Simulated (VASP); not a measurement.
Input:

```xyz
2
Lattice="0.0000 2.3295 2.3295 2.3295 0.0000 2.3295 2.3295 2.3295 0.0000" Properties=species:S:1:pos:R:3 pbc="T T T"
Hf     0.0000     0.0000     0.0000
C      2.3295     2.3295     2.3295
```

Computed with MS2 meta-GGA, VASP's PBE PAW potentials (set 64) (plane waves; VASP 6.6.1). Numerical set-up: 520 eV cut-off, 14×14×14 Γ-centred mesh, first-order Methfessel-Paxton smearing of 0.10 eV, potentials Hf_pv C.

Problem. The job: HfC (rock salt), 2 atoms, MS2, static run, 520 eV, 14×14×14 Γ-centred mesh. Roughly how much core time does it take on a busy server core?

Solution. About 4 core-minutes (one run on a shared machine, a rough figure). It had 104 irreducible k-points, 11 bands, up to 701 plane waves and 31 electronic steps.

The compound is HfC in the rock salt structure. This cell is one point of a volume scan, at 1.03 of the reference volume.
